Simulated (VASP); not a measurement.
Output of a VASP run:

**OUTCAR**
```
 ion  position               nearest neighbor table
   1  0.000  0.000  0.000-   2 3.30   3 3.30   3 3.30   2 3.30   2 3.30   3 3.30
   2  0.667  0.333  0.741-   1 3.30   1 3.30   1 3.30
   3  0.333  0.667  0.259-   1 3.30   1 3.30   1 3.30
  LATTYP: Found a hexagonal cell.
 ALAT       =     4.6685040000
 C/A-ratio  =     1.5732748649
 Subroutine PRICEL returns:
 Original cell was already a primitive cell.
 Subroutine GETGRP returns: Found 12 space group operations
The static configuration has the point symmetry D_3d.
The dynamic configuration has the point symmetry D_3d.
 Subroutine INISYM returns: Found 12 space group operations
 Subroutine IBZKPT returns following result:
 Found      1 irreducible k-points:

 Following reciprocal coordinates:
            Coordinates               Weight
  0.000000  0.000000  0.000000      1.000000
   k-points           NKPTS =      1   k-points in BZ     NKDIM =      1   number of bands    NBANDS=     18
   number of dos      NEDOS =    301   number of ions     NIONS =      3
   total plane-waves  NPLWV =  12800
   dimension x,y,z NGX =    20 NGY =   20 NGZ =   32
   dimension x,y,z NGXF=    40 NGYF=   40 NGZF=   64
   ions per type =               1   2
   PREC   = accura    normal or accurate (medium, high low for compatibility)
   ISTART =      0    job   : 0-new  1-cont  2-samecut
   ICHARG =      2    charge: 1-file 2-atom 10-const
   ISPIN  =      1    spin polarized calculation?
   LNONCOLLINEAR =      F non collinear calculations
   LSORBIT =      F    spin-orbit coupling
   INIWAV =      1    electr: 0-lowe 1-rand  2-diag
   ENCUT  =  180.0 eV  13.23 Ry    3.64 a.u.   5.11  5.11  8.03*2*pi/ulx,y,z
   NELM   =    100;   NELMIN=  2; NELMDL= -5     # of ELM steps
   EDIFF  = 0.1E-05   stopping-criterion for ELM
   LREAL  =      F    real-space projection
   NLSPLINE    = F    spline interpolate recip. space projectors
   LMAXMIX     =    4 max onsite mixed and CHGCAR
   VOSKOWN=      0    Vosko Wilk Nusair interpolation
   EDIFFG = 0.1E-04   stopping-criterion for IOM
   NSW    =      0    number of steps for IOM
   NBLOCK =      1;   KBLOCK =      1    inner block; outer block
   IBRION =     -1    ionic relax: 0-MD 1-quasi-New 2-CG
   NFREE  =      0    steps in history (QN), initial steepest desc. (CG)
   ISIF   =      2    stress and relaxation
   ISYM   =      2    0-nonsym 1-usesym 2-fastsym
   TEIN   =    0.0    initial temperature
   TEBEG  =    0.0;   TEEND  =   0.0 temperature during run
   SMASS  =  -3.00    Nose mass-parameter (am)
   PSTRESS=    0.0 pullay stress
   NELECT =      28.0000    total number of electrons
   EFERMI =   0.00;   METHOD = LEGACY
   ISMEAR =     0;   SIGMA  =   0.01  broadening in eV -4-tet -1-fermi 0-gaus
   IALGO  =     38    algorithm
   LDIAG  =      T    sub-space diagonalisation (order eigenvalues)
   IMIX   =      4    mixing-type and parameters
     AMIX     =   0.40;   BMIX     =  1.00
     AMIX_MAG =   1.60;   BMIX_MAG =  1.00
     AMIN     =   0.10
   GGA     = RE    functional components
   VOSKOWN =     0    Vosko Wilk Nusair interpolation
   LHFCALC =     F    Hartree Fock is set to
   LHFONE  =     F    Hartree Fock one center treatment
   AEXX    =    0.0000 exact exchange contribution
   IVDW    =     0    specifies the selected vdW correction
   LEPSILON=     F    determine dielectric tensor
   LRPA    =     F    only Hartree local field effects (RPA)
  energy-cutoff  :      180.00
  volume of cell :      138.63
      direct lattice vectors                 reciprocal lattice vectors
     4.668504000  0.000000000  0.000000000     0.214201380  0.123669226  0.000000000
    -2.334252000  4.043043000  0.000000000     0.000000000  0.247338453  0.000000000
     0.000000000  0.000000000  7.344840000     0.000000000  0.000000000  0.136150005
 k-point     1 :   0.0000 0.0000 0.0000  plane waves:     749
 maximum number of plane-waves:       749
```

**OSZICAR**
```
       N       E                     dE             d eps       ncg     rms          rms(c)
DAV:   1     0.122895418309E+03    0.12290E+03   -0.74532E+03    44   0.549E+02
DAV:   2     0.358174427194E+01   -0.11931E+03   -0.11839E+03    56   0.198E+02
DAV:   3    -0.214794844188E+01   -0.57297E+01   -0.57195E+01    40   0.432E+01
DAV:   4    -0.222684405395E+01   -0.78896E-01   -0.78876E-01    38   0.614E+00
DAV:   5    -0.222857933998E+01   -0.17353E-02   -0.17353E-02    40   0.796E-01    0.617E+00
DAV:   6    -0.120750005204E+01    0.10211E+01   -0.26934E+00    46   0.878E+00    0.424E+00
DAV:   7    -0.124698259287E+01   -0.39483E-01   -0.65755E-01    38   0.359E+00    0.259E+00
DAV:   8    -0.131184877598E+01   -0.64866E-01   -0.14534E-01    36   0.253E+00    0.540E-01
DAV:   9    -0.130624315979E+01    0.56056E-02   -0.23587E-02    36   0.882E-01    0.197E-01
DAV:  10    -0.130679194176E+01   -0.54878E-03   -0.41209E-03    36   0.312E-01    0.155E-01
DAV:  11    -0.130737880230E+01   -0.58686E-03   -0.75204E-04    38   0.177E-01    0.659E-02
DAV:  12    -0.130728894238E+01    0.89860E-04   -0.86272E-04    46   0.149E-01    0.231E-02
DAV:  13    -0.130729788530E+01   -0.89429E-05   -0.46400E-05    38   0.347E-02    0.213E-02
DAV:  14    -0.130729456419E+01    0.33211E-05   -0.19550E-05    40   0.267E-02    0.863E-03
DAV:  15    -0.130729507996E+01   -0.51577E-06   -0.16115E-06    36   0.711E-03
   1 F= -.13072951E+01 E0= -.13072951E+01  d E =-.142075E-28
```

### OUTCAR
```
------------------------ aborting loop because EDIFF is reached ----------------------------------------
  FORCE on cell =-STRESS in cart. coord.  units (eV):
  Direction    XX          YY          ZZ          XY          YZ          ZX
  --------------------------------------------------------------------------------------
  Total       -0.1052271     -0.1052271    -14.1029194      0.0000000      0.0000000      0.0000000
  in kB       -1.2161018     -1.2161017   -162.9863264      0.0000000      0.0000000      0.0000000
  external PRESSURE =     -55.1395099 kB  Pullay stress =       0.0000000 kB
  volume of cell :      138.63
      direct lattice vectors                 reciprocal lattice vectors
     4.668504000  0.000000000  0.000000000     0.214201380  0.123669226  0.000000000
    -2.334252000  4.043043000  0.000000000     0.000000000  0.247338453  0.000000000
     0.000000000  0.000000000  7.344840000     0.000000000  0.000000000  0.136150005
  FREE ENERGIE OF THE ION-ELECTRON SYSTEM (eV)
  ---------------------------------------------------
  free  energy   TOTEN  =        -1.3072950800 eV

  energy  without entropy=       -1.3072950800  energy(sigma->0) =       -1.30729508
```
(Selected blocks of OUTCAR.)

### POSCAR
```
PbI2
1
    4.6685040000     0.0000000000     0.0000000000
   -2.3342520000     4.0430430000     0.0000000000
    0.0000000000     0.0000000000     7.3448400000
Pb I
1 2
Direct
  0.0000000000   0.0000000000   0.0000000000
  0.6666670000   0.3333330000   0.7409500000
  0.3333330000   0.6666670000   0.2590500000
```

Problem. Write an INCAR and KPOINTS that could have produced this output.

Solution. This is not unique; one that fits is the input of the run itself, revPBE GGA, plane waves, VASP's PBE PAW potentials (set 64).

KPOINTS:
```
Automatic
0
gamma
 1 1 1
0 0 0
```

INCAR:
```
SYSTEM = PbI2
PREC = Accurate
ENCUT = 180
EDIFF = 1E-6
NELM = 100
ALGO = Normal
LREAL = .FALSE.
LASPH = .TRUE.
ISMEAR = 0
SIGMA = 0.01
GGA = RE
LMAXMIX = 4
LWAVE = .FALSE.
LCHARG = .FALSE.
ISIF = 2
```

POTCAR, in this order: Pb_d I (PBE.64 set). Program: vasp_std.

At this cut-off the stress carries a Pulay error, which pulls relaxed volumes low.

The structure comes from a computed database's PbI2 entry; how it stands against other phases isn't given here. The cell was not relaxed at this level. The k-mesh is coarse (spacing up to 1.55 per Å, 2π included), so the numbers may not be converged in it. The run is one of a series of settings (ENCUT = 180, KPOINTS 1×1×1 Γ-centred mesh against the base run), some of them coarse on purpose.
